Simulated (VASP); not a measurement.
VASP runs on CuI share one base input (PBEsol GGA, plane waves, VASP's PBE PAW potentials (set 64)) and change the settings named in each case.

INCAR:
```
SYSTEM = CuI
PREC = Accurate
ENCUT = 300
EDIFF = 1E-6
NELM = 100
ALGO = Normal
LREAL = Auto
LASPH = .TRUE.
ISMEAR = 1
SIGMA = 0.05
GGA = PS
LMAXMIX = 4
LWAVE = .FALSE.
LCHARG = .FALSE.
ISIF = 2
```

POSCAR:
```
CuI
22.4170
  0.2725833073   0.0000000000   0.0000000000
  0.0000000000   0.3854910113   0.0000000000
  0.0000000000   0.0000000000   1.0000000000
Cu I
8 8
Cart
  0.0000000000   0.2409318821   0.4522910000
  0.1362916537   0.1445591292   0.3568720000
  0.0000000000   0.0481863764   0.4522910000
  0.1362916537   0.3373046349   0.3568720000
  0.0000000000   0.0481863764   0.6431280000
  0.1362916537   0.3373046349   0.5477090000
  0.0000000000   0.2409318821   0.6431280000
  0.1362916537   0.1445591292   0.5477090000
  0.0681458268   0.1445591292   0.4522910000
  0.2044374805   0.0481863764   0.3568720000
  0.0681458268   0.3373046349   0.4522910000
  0.2044374805   0.2409318821   0.3568720000
  0.0681458268   0.3373046349   0.6431280000
  0.2044374805   0.2409318821   0.5477090000
  0.0681458268   0.1445591292   0.6431280000
  0.2044374805   0.0481863764   0.5477090000
```

KPOINTS:
```
Automatic
0
Gamma
 3 3 1
```

POTCAR, in this order: Cu I (PBE.64 set). Program: vasp_std.

```
change                                                                 E (eV/atom)  gap on the mesh (eV)
---------------------------------------------------------------------  -----------  --------------------
base run                                                                   -2.9706                  1.07
ENCUT = 390                                                                -2.9707                  1.07
NBANDS = 104                                                               -2.9706                  1.07
GGA = PE                                                                   -2.6617                  1.11
LDAU = .TRUE., LDAUJ = 0 0, LDAUL = 2 -1, LDAUTYPE = 2, LDAUU = 4.0 0      -2.4261                  1.63
```
 Energies of different potentials or functionals have different zeros.  The cell holds a wide vacuum, so values per volume refer to the whole cell.

The cell is a thin slab cut from zincblende CuI, with vacuum between its images and both Cu and I in every layer. The atoms are held at the positions given, without relaxing the surfaces, so the gaps are those of this unrelaxed slab, not of bulk CuI.
